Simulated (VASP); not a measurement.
All values below come from PBEsol GGA, VASP's PBE PAW potentials (set 64) (plane waves; VASP).

VASP ran on this input.

File KPOINTS:
```
Automatic
0
gamma
5 5 4
```

**POSCAR**
```
InP
1
    4.2938004673     0.0000000000     0.0000000000
    0.0000000000     4.2938004673     0.0000000000
    0.0000000000     0.0000000000     5.6449135615
In P
2 2
Direct
  0.0000000000   0.0000000000   0.0000000000
  0.5000000000   0.5000000000   0.5000000000
  0.5000000000   0.0000000000   0.2500000000
  0.0000000000   0.5000000000   0.7500000000
```

INCAR:
```
SYSTEM=InP
PREC=Accurate; ENCUT=500; LREAL=.FALSE.
LASPH=.TRUE.
EDIFF=1E-6; NELM=100; ALGO=Normal
LMAXMIX=4
ISMEAR=0; SIGMA=0.05
GGA=PS
IBRION=2; NSW=30; ISIF=3
EDIFFG=-0.01
LWAVE=.FALSE.; LCHARG=.FALSE.
LATTICE_CONSTRAINTS=.FALSE. .FALSE. .TRUE.
```

POTCAR, in this order: In_d P (PBE.64 set). Program: vasp_std.

What VASP printed:

OSZICAR:
```
       N       E                     dE             d eps       ncg     rms          rms(c)
DAV:   1     0.295950365145E+03    0.29595E+03   -0.16628E+04   792   0.181E+03
DAV:   2     0.119808886066E+02   -0.28397E+03   -0.27931E+03   804   0.416E+02
DAV:   3    -0.177703170547E+02   -0.29751E+02   -0.29459E+02   978   0.150E+02
DAV:   4    -0.189705676368E+02   -0.12003E+01   -0.11985E+01   990   0.321E+01
DAV:   5    -0.190266924762E+02   -0.56125E-01   -0.56120E-01  1210   0.577E+00    0.738E+00
DAV:   6    -0.182964316454E+02    0.73026E+00   -0.16835E+00  1092   0.189E+01    0.419E+00
DAV:   7    -0.182448928953E+02    0.51539E-01   -0.55642E-01  1260   0.503E+00    0.151E+00
DAV:   8    -0.182380337333E+02    0.68592E-02   -0.70641E-02  1156   0.322E+00    0.502E-01
DAV:   9    -0.182373645153E+02    0.66922E-03   -0.13034E-02  1098   0.176E+00    0.194E-01
DAV:  10    -0.182373226105E+02    0.41905E-04   -0.11601E-03  1166   0.431E-01    0.119E-01
DAV:  11    -0.182373753403E+02   -0.52730E-04   -0.37768E-04  1220   0.161E-01    0.775E-02
DAV:  12    -0.182373753714E+02   -0.31122E-07   -0.20970E-05   876   0.361E-02    0.303E-02
DAV:  13    -0.182373761688E+02   -0.79735E-06   -0.23216E-06   804   0.873E-03
   1 F= -.18237376E+02 E0= -.18237373E+02  d E =-.182374E+02
```

### OUTCAR
```
------------------------ aborting loop because EDIFF is reached ----------------------------------------
  FORCE on cell =-STRESS in cart. coord.  units (eV):
  Direction    XX          YY          ZZ          XY          YZ          ZX
  --------------------------------------------------------------------------------------
  Total       -1.6309544     -1.6309544     -0.0125767      0.0000000      0.0000000     -0.0000000
  in kB      -25.1079579    -25.1079579     -0.1936137      0.0000000      0.0000000     -0.0000000
  external PRESSURE =     -16.8031765 kB  Pullay stress =       0.0000000 kB
  volume of cell :      104.07
      direct lattice vectors                 reciprocal lattice vectors
     4.293800467  0.000000000  0.000000000     0.232893915  0.000000000  0.000000000
     0.000000000  4.293800467  0.000000000     0.000000000  0.232893915  0.000000000
     0.000000000  0.000000000  5.644913562     0.000000000  0.000000000  0.177150631
  FREE ENERGIE OF THE ION-ELECTRON SYSTEM (eV)
  ---------------------------------------------------
  free  energy   TOTEN  =       -18.2373761688 eV

  energy  without entropy=      -18.2373707427  energy(sigma->0) =      -18.23737346

 reached required accuracy - stopping structural energy minimisation
```
(Selected blocks of OUTCAR.)

The compound is InP in the zinc blende structure. This cell is a film held at an in-plane strain of +3 % and +3 %.
